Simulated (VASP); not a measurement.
Computed with PBEsol GGA, VASP's PBE PAW potentials (set 64) (plane waves; VASP).

VASP ran on this input.

File POSCAR:
```
Sn
1
    6.1198383410     0.0000000000     0.0000000000
    0.0000000000     4.5732592229     0.0000000000
    0.0000000000     0.0000000000     4.8046244151
Sn
4
Direct
  0.0055360760   0.0000000000   0.0000000000
  0.2444639240   0.0000000000   0.5000000000
  0.5055360760   0.5000000000   0.5000000000
  0.7444639240   0.5000000000   0.0000000000
```

**INCAR**
```
SYSTEM = Sn
PREC = Accurate
ENCUT = 400
EDIFF = 1E-6
NELM = 100
ALGO = Normal
LREAL = .FALSE.
LASPH = .TRUE.
ISMEAR = 0
SIGMA = 0.05
GGA = PS
LMAXMIX = 4
LWAVE = .TRUE.
LCHARG = .FALSE.
LORBIT = 11
ISIF = 2
```

### KPOINTS
```
Automatic mesh
0
Gamma
4 5 5
0 0 0
```

### KPOINTS_OPT
```
k-points along high-symmetry lines
15
Line-mode
Reciprocal
  0.000000   0.000000   0.000000 ! GAMMA
  0.500000   0.500000   0.000000 ! S

  0.000000   0.000000   0.000000 ! GAMMA
  0.000000   0.000000   0.500000 ! Z

  0.000000   0.000000   0.000000 ! GAMMA
  0.500000   0.000000   0.000000 ! X

  0.000000   0.000000   0.000000 ! GAMMA
  0.000000   0.500000   0.000000 ! Y

  0.000000   0.000000   0.000000 ! GAMMA
  0.500000   0.000000   0.500000 ! U

  0.000000   0.000000   0.000000 ! GAMMA
  0.000000   0.500000   0.500000 ! T

  0.500000   0.500000   0.000000 ! S
  0.500000   0.500000   0.500000 ! R

  0.000000   0.000000   0.500000 ! Z
  0.500000   0.500000   0.500000 ! R
```

POTCAR, in this order: Sn_d (PBE.64 set). Program: vasp_std.

What VASP printed:

OSZICAR:
```
       N       E                     dE             d eps       ncg     rms          rms(c)
DAV:   1     0.505059063690E+03    0.50506E+03   -0.25292E+04  1806   0.214E+03
DAV:   2     0.483803290008E+02   -0.45668E+03   -0.45311E+03  1790   0.536E+02
DAV:   3    -0.145349026660E+02   -0.62915E+02   -0.62377E+02  2119   0.193E+02
DAV:   4    -0.169412541362E+02   -0.24064E+01   -0.24043E+01  1958   0.443E+01
DAV:   5    -0.170223204626E+02   -0.81066E-01   -0.81053E-01  2771   0.758E+00    0.469E+00
DAV:   6    -0.168707191206E+02    0.15160E+00   -0.93955E-02  2287   0.344E+00    0.270E+00
DAV:   7    -0.167974140578E+02    0.73305E-01   -0.15091E-01  1943   0.333E+00    0.246E-01
DAV:   8    -0.167995571255E+02   -0.21431E-02   -0.17971E-02  2065   0.144E+00    0.983E-02
DAV:   9    -0.168000354945E+02   -0.47837E-03   -0.97158E-04  2568   0.200E-01    0.411E-02
DAV:  10    -0.168000562672E+02   -0.20773E-04   -0.69108E-05  2436   0.503E-02    0.904E-03
DAV:  11    -0.168000615298E+02   -0.52626E-05   -0.97552E-06  1630   0.190E-02    0.297E-03
DAV:  12    -0.168000622856E+02   -0.75580E-06   -0.24322E-06  1601   0.818E-03
   1 F= -.16800062E+02 E0= -.16799537E+02  d E =-.105110E-02
       N       E                     dE             ncg
       N       E                     dE             ncg
       N       E                     dE             ncg
       N       E                     dE             ncg
       N       E                     dE             ncg
```

File OUTCAR:
```
------------------------ aborting loop because EDIFF is reached ----------------------------------------
  FORCE on cell =-STRESS in cart. coord.  units (eV):
  Direction    XX          YY          ZZ          XY          YZ          ZX
  --------------------------------------------------------------------------------------
  Total        2.2027110      2.0133816      0.0169039      0.0000000      0.0000000      0.0000000
  in kB       26.2447769     23.9889626      0.2014065      0.0000000      0.0000000      0.0000000
  external PRESSURE =      16.8117153 kB  Pullay stress =       0.0000000 kB
  volume of cell :      134.47
      direct lattice vectors                 reciprocal lattice vectors
     6.119838341  0.000000000  0.000000000     0.163403009  0.000000000  0.000000000
     0.000000000  4.573259223  0.000000000     0.000000000  0.218662436  0.000000000
     0.000000000  0.000000000  4.804624415     0.000000000  0.000000000  0.208132814
 POSITION                                       TOTAL-FORCE (eV/Angst)
 -----------------------------------------------------------------------------------
      0.03388      0.00000      0.00000        -0.006366      0.000000      0.000000
      1.49608      0.00000      2.40231         0.006366      0.000000      0.000000
      3.09380      2.28663      2.40231        -0.006366      0.000000      0.000000
      4.55600      2.28663      0.00000         0.006366     -0.000000      0.000000
 -----------------------------------------------------------------------------------
    total drift:                               -0.000000     -0.000000      0.000000
  FREE ENERGIE OF THE ION-ELECTRON SYSTEM (eV)
  ---------------------------------------------------
  free  energy   TOTEN  =       -16.8000622856 eV

  energy  without entropy=      -16.7990111892  energy(sigma->0) =      -16.79953674

 total charge

# of ion       s       p       d       tot
------------------------------------------
    1        1.164   1.221   9.972  12.357
    2        1.164   1.221   9.972  12.357
    3        1.164   1.221   9.972  12.357
    4        1.164   1.221   9.972  12.357
--------------------------------------------------
tot          4.657   4.883  39.888  49.427
```
(Selected blocks of OUTCAR.)

The compound is Sn in the diamond structure, grey tin, stable below 13 °C. This cell is a bulk model, without vacuum, of a (110) film compressed in its plane (along x and y). Both in-plane edges were shortened by 3% from a starting cell that was already distorted: the ratio of the in-plane edges is 1.338, where cubic grey tin has √2. So the strain relative to cubic grey tin isn't equal in both directions, and the stresses aren't those of an equally compressed cubic crystal. The 4×5×5 k-mesh is also coarse for a zero-gap material, so the stresses are rough.
